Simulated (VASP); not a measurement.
# Which face does Sr expose?, part 5 of 6

Aim: compare the low-index faces of Sr at one level of theory.

VASP 6.6.1; PBEsol; plane waves and PAW (Sr_sv).

So far. Step 5 (Potential and states of the slab, 7 atoms, face Sr(111)): The vacuum level lies 2.59 eV above the Fermi level at the upper face; both faces agree, as the slab has next to no dipole. Step 6 (Surface relaxation, 7 atoms, face Sr(100)): The run ended after 4 ionic steps, 0.002 eV below its first step, once the forces on the free atoms met EDIFFG = -0.03.

## (7) Potential and states of the slab, 7 atoms, face Sr(100)

INCAR

```
SYSTEM = Sr
PREC = Normal
ENCUT = 320
EDIFF = 1E-06
NELM = 120
ISMEAR = 1
SIGMA = 0.15
LREAL = .FALSE.
ALGO = Fast
GGA = PS
NBANDS = 43
LORBIT = 11
LWAVE = .FALSE.
LCHARG = .TRUE.
KPAR = 4
IDIPOL = 3
LDIPOL = .TRUE.
DIPOL = 0.5 0.5 0.5
LVHAR = .TRUE.
LVACPOTAV = .TRUE.
NEDOS = 1500
```

POSCAR

```
Sr
1.0
    4.1814214130      0.0000000000      0.0000000000
    0.0000000000      4.1814214130      0.0000000000
    0.0000000000      0.0000000000     32.7402686166
Sr
7
Direct
    0.0000000000      0.0000000000      0.2293542032
    0.5000000000      0.5000000000      0.3187357836
    0.0000000000      0.0000000000      0.4097661585
    0.5000000000      0.5000000000      0.5000000000
    0.0000000000      0.0000000000      0.5902338415
    0.5000000000      0.5000000000      0.6812642164
    0.0000000000      0.0000000000      0.7706457968
```

KPOINTS

```
Automatic mesh
0
Gamma
7 7 1
0 0 0
```

PAW data sets: Sr_sv (PBE family, release 64).

The run is started by

```
$ mpirun -np 4 vasp_std
```

The log of the run:

```text
[... set-up lines as in an earlier step ...]
 entering main loop
       N       E                     dE             d eps       ncg     rms          rms(c)
DAV:   1     0.315868865017E+03    0.31587E+03   -0.27518E+04  1180   0.910E+02
DAV:   2     0.272948358150E+02   -0.28857E+03   -0.28427E+03   965   0.250E+02
DAV:   3    -0.849989169089E+01   -0.35795E+02   -0.35493E+02  1296   0.489E+01
DAV:   4    -0.126948478926E+02   -0.41950E+01   -0.41755E+01  1464   0.188E+01
DAV:   5    -0.129725314485E+02   -0.27768E+00   -0.27728E+00  1312   0.376E+00    0.343E+01
RMM:   6    -0.137329801724E+02   -0.76045E+00   -0.55829E+00  1160   0.356E+00    0.256E+01
RMM:   7    -0.200384750722E+02   -0.63055E+01   -0.61590E+00  1159   0.418E+00    0.362E+01
RMM:   8    -0.120114969393E+02    0.80270E+01   -0.27981E+00  1160   0.357E+00    0.397E+00
RMM:   9    -0.120227879953E+02   -0.11291E-01   -0.53624E-01  1270   0.151E+00    0.367E+00
RMM:  10    -0.120759976876E+02   -0.53210E-01   -0.22088E-01  1270   0.788E-01    0.430E+00
RMM:  11    -0.120423218350E+02    0.33676E-01   -0.91929E-02  1270   0.516E-01    0.230E+00
RMM:  12    -0.120250789877E+02    0.17243E-01   -0.76871E-02  1263   0.370E-01    0.354E-01
RMM:  13    -0.120290849523E+02   -0.40060E-02   -0.41075E-02  1404   0.219E-01    0.405E-01
RMM:  14    -0.120332691172E+02   -0.41842E-02   -0.34620E-02  1499   0.157E-01    0.509E-01
RMM:  15    -0.120356077544E+02   -0.23386E-02   -0.21413E-02  1261   0.154E-01    0.757E-01
RMM:  16    -0.120376667406E+02   -0.20590E-02   -0.18039E-02  1453   0.101E-01    0.800E-01
RMM:  17    -0.120392753036E+02   -0.16086E-02   -0.12310E-02  1342   0.788E-02    0.852E-01
RMM:  18    -0.120633693474E+02   -0.24094E-01   -0.50981E-02  1580   0.379E-01    0.206E+00
RMM:  19    -0.120717955534E+02   -0.84262E-02   -0.31896E-02  1340   0.153E-01    0.236E+00
RMM:  20    -0.120770419465E+02   -0.52464E-02   -0.19969E-02  1257   0.127E-01    0.257E+00
RMM:  21    -0.120889929439E+02   -0.11951E-01   -0.23056E-02  1293   0.128E-01    0.289E+00
RMM:  22    -0.121062560512E+02   -0.17263E-01   -0.21148E-02  1462   0.197E-01    0.355E+00
RMM:  23    -0.121104518684E+02   -0.41958E-02   -0.16983E-02  1320   0.117E-01    0.377E+00
RMM:  24    -0.121112019175E+02   -0.75005E-03   -0.10077E-02  1233   0.723E-02    0.378E+00
RMM:  25    -0.121160866045E+02   -0.48847E-02   -0.98243E-03  1283   0.720E-02    0.394E+00
RMM:  26    -0.121032549695E+02    0.12832E-01   -0.56868E-03  1429   0.106E-01    0.363E+00
RMM:  28    -0.120993217723E+02    0.68263E-03   -0.39033E-03  1354   0.800E-02    0.377E+00
RMM:  29    -0.120479024380E+02    0.51419E-01   -0.69650E-02  1716   0.485E-01    0.205E+00
RMM:  30    -0.120441479286E+02    0.37545E-02   -0.30471E-02  1624   0.266E-01    0.132E+00
RMM:  31    -0.120458797347E+02   -0.17318E-02   -0.84453E-03  1492   0.124E-01    0.110E+00
[...]
RMM:  35    -0.120841142884E+02   -0.11702E-01   -0.78915E-03  1399   0.905E-02    0.156E+00
RMM:  36    -0.120906875740E+02   -0.65733E-02   -0.69263E-03  1274   0.693E-02    0.165E+00
RMM:  37    -0.120796174710E+02    0.11070E-01   -0.16252E-03  1286   0.709E-02    0.147E+00
RMM:  38    -0.120755774131E+02    0.40401E-02   -0.12127E-03  1275   0.492E-02    0.135E+00
RMM:  39    -0.120735561700E+02    0.20212E-02   -0.83604E-04  1273   0.471E-02    0.126E+00
RMM:  40    -0.120733178155E+02    0.23835E-03   -0.67720E-04  1114   0.245E-02    0.124E+00
RMM:  41    -0.120722855680E+02    0.10322E-02   -0.49980E-04  1017   0.179E-02    0.123E+00
RMM:  42    -0.120721510475E+02    0.13452E-03   -0.47195E-04   926   0.150E-02    0.123E+00
RMM:  43    -0.120721742733E+02   -0.23226E-04   -0.34548E-04   858   0.998E-03    0.123E+00
RMM:  44    -0.120720928380E+02    0.81435E-04   -0.35086E-04   746   0.839E-03    0.123E+00
RMM:  45    -0.120717193731E+02    0.37346E-03   -0.27564E-04   788   0.847E-03    0.123E+00
RMM:  46    -0.120715877208E+02    0.13165E-03   -0.28707E-04   862   0.109E-02    0.122E+00
WARNING in EDDRMM: call to ZHEGV failed, returncode =   6  3     38
RMM:  47    -0.120716702057E+02   -0.82485E-04   -0.22465E-04   683   0.705E-03    0.122E+00
RMM:  48    -0.120716157699E+02    0.54436E-04   -0.23152E-04   567   0.618E-03    0.122E+00
RMM:  49    -0.120704139601E+02    0.12018E-02   -0.21509E-04   957   0.131E-02    0.119E+00
RMM:  50    -0.120697204553E+02    0.69350E-03   -0.22164E-04   879   0.984E-03    0.118E+00
RMM:  51    -0.120732225947E+02   -0.35021E-02   -0.32740E-04  1148   0.221E-02    0.124E+00
RMM:  52    -0.120725028467E+02    0.71975E-03   -0.16648E-04   881   0.111E-02    0.123E+00
RMM:  53    -0.120710420265E+02    0.14608E-02   -0.16177E-04   999   0.163E-02    0.119E+00
RMM:  54    -0.120696146665E+02    0.14274E-02   -0.18694E-04  1017   0.174E-02    0.116E+00
RMM:  55    -0.120683500838E+02    0.12646E-02   -0.20535E-04   978   0.146E-02    0.113E+00
RMM:  56    -0.120626344265E+02    0.57157E-02   -0.96909E-04  1413   0.618E-02    0.969E-01
RMM:  57    -0.120599079241E+02    0.27265E-02   -0.94927E-04  1198   0.318E-02    0.921E-01
RMM:  58    -0.120601671314E+02   -0.25921E-03   -0.36128E-04   978   0.178E-02    0.919E-01
RMM:  59    -0.120582405213E+02    0.19266E-02   -0.50656E-04  1104   0.254E-02    0.888E-01
RMM:  60    -0.120556108683E+02    0.26297E-02   -0.86115E-04  1206   0.309E-02    0.837E-01
RMM:  61    -0.120494861702E+02    0.61247E-02   -0.29321E-03  1397   0.741E-02    0.692E-01
RMM:  62    -0.120469356452E+02    0.25505E-02   -0.28103E-03  1272   0.478E-02    0.626E-01
RMM:  63    -0.120448101586E+02    0.21255E-02   -0.22635E-03  1258   0.442E-02    0.555E-01
RMM:  64    -0.120423183298E+02    0.24918E-02   -0.30928E-03  1337   0.509E-02    0.466E-01
RMM:  65    -0.120414529217E+02    0.86541E-03   -0.19186E-03  1121   0.378E-02    0.414E-01
RMM:  66    -0.120378309579E+02    0.36220E-02   -0.14085E-02  1587   0.138E-01    0.184E-01
RMM:  67    -0.120383852462E+02   -0.55429E-03   -0.52478E-03  1238   0.654E-02    0.112E-01
RMM:  68    -0.120389786286E+02   -0.59338E-03   -0.40224E-03  1229   0.534E-02    0.158E-01
RMM:  69    -0.120389017044E+02    0.76924E-04   -0.14309E-03  1210   0.454E-02    0.115E-01
RMM:  70    -0.120389589168E+02   -0.57212E-04   -0.11096E-03  1047   0.264E-02    0.109E-01
RMM:  71    -0.120389488565E+02    0.10060E-04   -0.49190E-04   999   0.195E-02    0.108E-01
RMM:  72    -0.120389654180E+02   -0.16561E-04   -0.48061E-04   919   0.149E-02    0.104E-01
RMM:  73    -0.120388732718E+02    0.92146E-04   -0.32319E-04  1114   0.223E-02    0.731E-02
RMM:  74    -0.120388565439E+02    0.16728E-04   -0.36029E-04  1096   0.211E-02    0.421E-02
RMM:  75    -0.120388743784E+02   -0.17835E-04   -0.17463E-04   920   0.110E-02    0.359E-02
WARNING in EDDRMM: call to ZHEGV failed, returncode =   8  4     35
RMM:  76    -0.120388881325E+02   -0.13754E-04   -0.12864E-04   888   0.860E-03    0.243E-02
RMM:  77    -0.120389004024E+02   -0.12270E-04   -0.98656E-05   826   0.762E-03    0.199E-02
RMM:  78    -0.120389073188E+02   -0.69165E-05   -0.76025E-05   778   0.588E-03    0.146E-02
RMM:  79    -0.120389082330E+02   -0.91421E-06   -0.55270E-05   744   0.501E-03    0.104E-02
RMM:  80    -0.120389145534E+02   -0.63204E-05   -0.59531E-05   827   0.667E-03    0.110E-02
RMM:  81    -0.120389190496E+02   -0.44962E-05   -0.49674E-05   742   0.495E-03    0.146E-02
RMM:  82    -0.120389229801E+02   -0.39305E-05   -0.42363E-05   492   0.325E-03    0.143E-02
RMM:  83    -0.120389260228E+02   -0.30427E-05   -0.35029E-05   456   0.281E-03    0.128E-02
RMM:  84    -0.120389294537E+02   -0.34309E-05   -0.33233E-05   636   0.386E-03    0.796E-03
RMM:  85    -0.120389327773E+02   -0.33236E-05   -0.26901E-05   564   0.329E-03    0.406E-03
WARNING in EDDRMM: call to ZHEGV failed, returncode =   8  4     37
RMM:  86    -0.120389357200E+02   -0.29427E-05   -0.25757E-05   642   0.322E-03    0.201E-03
WARNING in EDDRMM: call to ZHEGV failed, returncode =   6  3     40
RMM:  87    -0.120389378919E+02   -0.21720E-05   -0.19865E-05   393   0.237E-03    0.131E-03
RMM:  88    -0.120389398038E+02   -0.19119E-05   -0.19039E-05   394   0.222E-03    0.497E-04
RMM:  89    -0.120389413237E+02   -0.15199E-05   -0.15479E-05   369   0.206E-03    0.529E-04
RMM:  90    -0.120389428147E+02   -0.14909E-05   -0.15190E-05   359   0.198E-03    0.590E-04
RMM:  91    -0.120389440465E+02   -0.12319E-05   -0.12511E-05   344   0.191E-03    0.728E-04
RMM:  92    -0.120389452387E+02   -0.11922E-05   -0.12268E-05   328   0.183E-03    0.123E-03
RMM:  93    -0.120389462328E+02   -0.99401E-06   -0.10218E-05   328   0.177E-03    0.155E-03
RMM:  94    -0.120389472126E+02   -0.97985E-06   -0.99954E-06   313   0.172E-03
 [... a notice as in an earlier step ...]

   1 F= -.12038947E+02 E0= -.12039748E+02  d E =0.240361E-02
```

The job ended after 80 s (4 MPI ranks of AMD EPYC 9R45, shared host; peak memory 0.98 GiB; 5.2 min of CPU time).

From OUTCAR (step 7):

```text
   NELECT =      70.0000    total number of electrons

 E-fermi :   0.2510

 k-point     1 :       0.0000    0.0000    0.0000
  band No.  band energies     occupation
    ...
     31      -2.7908      2.00000
     32      -2.2545      2.00000
     33      -1.6273      2.00000
     34      -1.0466      2.00000
     35      -0.6275      2.00000
     36       0.5574     -0.01390
     37       0.6515     -0.00105
     38       0.6624     -0.00073
     39       0.6706     -0.00055
     40       0.8745     -0.00000
    ...

  Total       -0.6893409     -0.6893409      0.1095249      0.0000000      0.0000000      0.0000000
  in kB       -1.9293655     -1.9293655      0.3065443      0.0000000      0.0000000      0.0000000
  external PRESSURE =      -1.1840622 kB  Pullay stress =       0.0000000 kB

 POSITION                                       TOTAL-FORCE (eV/Angst)
 -----------------------------------------------------------------------------------
      0.00000      0.00000      7.50912        -0.000000      0.000000     -0.003756
      2.09071      2.09071     10.43550        -0.000000      0.000000     -0.002508
      0.00000      0.00000     13.41585         0.000000     -0.000000     -0.017704
      2.09071      2.09071     16.37013        -0.000000     -0.000000     -0.000000
      0.00000      0.00000     19.32441        -0.000000     -0.000000      0.017704
      2.09071      2.09071     22.30477        -0.000000     -0.000000      0.002508
      0.00000      0.00000     25.23115         0.000000      0.000000      0.003756
 -----------------------------------------------------------------------------------
    total drift:                                0.000000     -0.000000      0.000000

  FREE ENERGIE OF THE ION-ELECTRON SYSTEM (eV)
  ---------------------------------------------------
  free  energy   TOTEN  =       -12.0389472126 eV

  energy  without entropy=      -12.0413508224  energy(sigma->0) =      -12.03974842

 vacuum level on the upper side and lower side of the slab         2.754         2.754

[... 8 parts as in an earlier step ...]

[... 10 further parts left out ...]
```

Numbers from this step:

- electronic cycles: 94
- Fermi energy: 0.251 eV
- vacuum levels: 2.765, 2.765 eV
- work functions of the upper and lower face: 2.514, 2.514 eV

The planar average of the electrostatic potential oscillates, so the rows of the table below give means over windows of 2.96 Å about each position, cut where the curve ends. Its maxima inside the range that stand out by 2 % of the span (Å: eV): 9.0: 0.545, 11.9: 0.606, 14.9: 0.527, 17.8: 0.527, 20.8: 0.606, 23.8: 0.545. Its minima: 7.5: -4.39, 10.5: -3.98, 13.4: -4.06, 16.4: -4.02, 19.3: -4.06, 22.3: -3.98, 25.2: -4.39.

Zero at the Fermi level. Table of planar average of the electrostatic potential by height; means over each step:

```csv
height (Å),planar average of the electrostatic potential (eV)
1.48,2.52
4.44,2.25
7.40,-1.93
10.36,-1.66
13.32,-1.72
16.28,-1.72
19.24,-1.73
22.20,-1.66
25.16,-1.95
28.12,2.16
31.08,2.52
```

Density of states in the PAW spheres, an atom over height of the layer and energy from the Fermi level.

Ten even steps from '0' (0.000 states/eV) to '9' (0.619 states/eV), each cell a mean:
```
9989899
3334333
2222222
2223222
1111111
1111111
0001000
0000000
0000000
0000000
0000000
0000000
0000000
0000000
0000000
0000000
0000000
0000000
0000000
0000000
0000000
0000000
```
Columns: height of the layer (Å) from 7.5 to 25.2; rows upwards: energy from the Fermi level (eV) from -7.9 to 0.5.

Valence density in the ca plane at fractional y = 0.000, with atoms of Sr within 0.2 Å of it. It is the smooth field of the valence electrons, not physical close to the nuclei.

Values in e/Å³, 6 rows by 16 columns, each cell a mean:
```
0.3 0.0 0.0 0.1 1.1 2.2 0.2 0.0 0.0 0.1 1.2 2.1 0.2 0.0 0.0 0.0
0.1 0.0 0.0 0.0 0.2 0.3 0.1 0.0 0.0 0.1 0.2 0.3 0.0 0.0 0.0 0.0
0.0 0.0 0.0 0.0 0.0 0.0 0.0 0.0 0.0 0.0 0.1 0.0 0.0 0.0 0.0 0.0
0.0 0.0 0.0 0.0 0.1 0.1 0.0 0.0 0.0 0.0 0.1 0.1 0.0 0.0 0.0 0.0
0.1 0.0 0.0 0.0 0.3 0.7 0.1 0.0 0.0 0.1 0.4 0.7 0.1 0.0 0.0 0.0
0.4 0.0 0.0 0.1 1.3 2.7 0.3 0.0 0.0 0.1 1.6 2.6 0.2 0.0 0.0 0.0
```
Columns run along c (16.0 Å, from fractional 0.43 to 0.92 of the cell), rows up along a (4.2 Å). Atoms in or near the plane, at fractional coordinates: Sr at (0.59, 0.00), Sr at (0.77, 0.00).

The map of layer states is cut here 0.5 eV above the Fermi level, so it leaves out the states above that.

The vacuum level lies 2.51 eV above the Fermi level at the upper face; both faces agree, as the slab has next to no dipole.

The program found no field-free point at its default tolerance, and its printed vacuum level lies off the flat part of the planar average, by -0.01 eV at the upper face; the levels here are read from the flat part.

On this mesh the fine structure of the density of states is sampling noise, and high empty states may be cut by the number of bands.

## (8) Relaxing the slab, 9 atoms, face Sr(110)

System of this step: Sr(110). The cell holds 9 atoms: 9 Sr. Its edges and angles: a = 5.913 Å, b = 4.181 Å, c = 31.726 Å, α = 90.0°, β = 90.0°, γ = 90.0°. It derives from Sr. 9 layers of fcc Sr, cut at this functional's lattice. Vacuum lies along c.

INCAR

```
SYSTEM = Sr
PREC = Normal
ENCUT = 320
EDIFF = 1E-05
NELM = 120
ISMEAR = 1
SIGMA = 0.15
LREAL = .FALSE.
ALGO = Fast
GGA = PS
NBANDS = 55
LORBIT = 11
LWAVE = .FALSE.
LCHARG = .FALSE.
KPAR = 4
IBRION = 2
NSW = 40
ISIF = 2
EDIFFG = -0.03
POTIM = 0.4
MAXMIX = 40
```

POSCAR

```
Sr
1.0
    5.9134228722      0.0000000000      0.0000000000
    0.0000000000      4.1814214130      0.0000000000
    0.0000000000      0.0000000000     31.7256856518
Sr
9
Direct
    0.0000000000      0.0000000000      0.2364015100
    0.5000000000      0.5000000000      0.3023011300
    0.0000000000      0.0000000000      0.3682007600
    0.5000000000      0.5000000000      0.4341003800
    0.0000000000      0.0000000000      0.5000000000
    0.5000000000      0.5000000000      0.5658996200
    0.0000000000      0.0000000000      0.6317992400
    0.5000000000      0.5000000000      0.6976988700
    0.0000000000      0.0000000000      0.7635984900
```

KPOINTS

```
Automatic mesh
0
Gamma
5 7 1
0 0 0
```

The run is started by

```
$ mpirun -np 4 vasp_std
```

The log of the run:

```text
[banner, memory and clock lines left out]
running    4 mpi-ranks, on    1 nodes
[...]
[... a notice as in an earlier step ...]

 LDA part: xc-table for (Slater+PW92), standard interpolation
 POSCAR, INCAR and KPOINTS ok, starting setup
[...]
entering main loop
       N       E                     dE             d eps       ncg     rms          rms(c)
DAV:   1     0.457301968327E+03    0.45730E+03   -0.34587E+04  1808   0.906E+02
DAV:   2     0.391803298047E+02   -0.41812E+03   -0.41169E+03  1476   0.259E+02
DAV:   3    -0.990304851196E+01   -0.49083E+02   -0.48340E+02  2057   0.529E+01
DAV:   4    -0.160888503301E+02   -0.61858E+01   -0.61526E+01  2128   0.195E+01
[...]
RMM:  36    -0.151589142545E+02   -0.11589E-04   -0.12103E-04   511   0.708E-03    0.529E-03
RMM:  37    -0.151589252433E+02   -0.10989E-04   -0.11337E-04   444   0.662E-03    0.549E-03
RMM:  38    -0.151589341879E+02   -0.89446E-05   -0.92533E-05   448   0.634E-03
   1 F= -.15158934E+02 E0= -.15160242E+02  d E =-.151589E+02
[... from here on, the cycles between the ionic steps are left out ...]
   2 F= -.15159472E+02 E0= -.15160884E+02  d E =-.538220E-03
   3 F= -.15160723E+02 E0= -.15162164E+02  d E =-.178865E-02
   4 F= -.15162044E+02 E0= -.15163667E+02  d E =-.311001E-02
[...]
reached required accuracy - stopping structural energy minimisation
```

The job ended after 1.7 min (4 MPI ranks; peak memory 1.5 GiB; 6.8 min of CPU time).

Parts of OUTCAR (step 8):

```text
  Total       -1.5200761      0.1888980      0.0604712      0.0000000      0.0000000      0.0000000
  in kB       -3.1045741      0.3858016      0.1235053      0.0000000      0.0000000      0.0000000
  external PRESSURE =      -0.8650891 kB  Pullay stress =       0.0000000 kB

 POSITION                                       TOTAL-FORCE (eV/Angst)
 -----------------------------------------------------------------------------------
      5.91342      4.18142      7.50046         0.000000     -0.000000     -0.001551
      2.95671      2.09071      9.60232        -0.000000     -0.000000      0.002988
      0.00000      4.18142     11.65227         0.000000     -0.000000     -0.021415
      2.95671      2.09071     13.77964         0.000000     -0.000000     -0.004917
      0.00000      0.00000     15.86284         0.000000     -0.000000     -0.000000
      2.95671      2.09071     17.94605        -0.000000     -0.000000      0.004917
      5.91342      0.00000     20.07342        -0.000000     -0.000000      0.021415
      2.95671      2.09071     22.12337         0.000000      0.000000     -0.002988
      5.91342      0.00000     24.22523         0.000000     -0.000000      0.001551
 -----------------------------------------------------------------------------------
    total drift:                                0.000000     -0.000000      0.000000

  FREE ENERGIE OF THE ION-ELECTRON SYSTEM (eV)
  ---------------------------------------------------
  free  energy   TOTEN  =       -15.1620441967 eV

  energy  without entropy=      -15.1669139496  energy(sigma->0) =      -15.16366745

[... 1 part as in an earlier step ...]

[... 3 further parts left out ...]
[key lines of the parts left out:]
E-fermi :   0.0630
```

The run keeps the 8 symmetry operations of its start, so it cannot find a distortion of lower symmetry.

The steps of the relaxation:

```csv
step,energy less that of the first step (eV),largest force (eV/Å)
1,0.0000,0.0755
2,-0.0005,0.0718
3,-0.0018,0.0540
4,-0.0031,0.0214
```

The atoms that moved most (Å):

```csv
atom,dx,dy,dz,length
Sr3,0.000,0.000,-0.029,0.029
Sr7,0.000,0.000,0.029,0.029
Sr2,0.000,0.000,0.012,0.012
Sr8,0.000,0.000,-0.012,0.012
Sr6,0.000,0.000,-0.008,0.008
Sr4,0.000,0.000,0.008,0.008
```

The relaxed structure:

```xyz
9
Lattice="5.9134 0.0000 0.0000 0.0000 4.1814 0.0000 0.0000 0.0000 31.7257" Properties=species:S:1:pos:R:3
Sr    0.0000    0.0000    7.5005
Sr    2.9567    2.0907    9.6023
Sr    0.0000    0.0000   11.6523
Sr    2.9567    2.0907   13.7796
Sr    0.0000    0.0000   15.8628
Sr    2.9567    2.0907   17.9460
Sr    0.0000    0.0000   20.0734
Sr    2.9567    2.0907   22.1234
Sr    0.0000    0.0000   24.2252
```

The run ended after 4 ionic steps, 0.003 eV below its first step, once the forces on the free atoms met EDIFFG = -0.03.

[end of part 5 of 6]

[Lines on the potential files, build, host, timing and source positions are cut from VASP's logs without a mark.]

[Logs are printed without paths, hosts, clocks, repeated set-up lines and the standing remarks that a program may print on its own settings, such as how far it seeks lower states.]

[Hosts, paths, dates, database ids (printed as entryN), source tags and the programs' standing remarks are cut or masked in the printed files.]

[Runs that stopped without an error message from VASP are left out.]

[In band tables of VASP the shares of atoms and orbitals are scaled to a sum of 1 inside the atoms' spheres.]
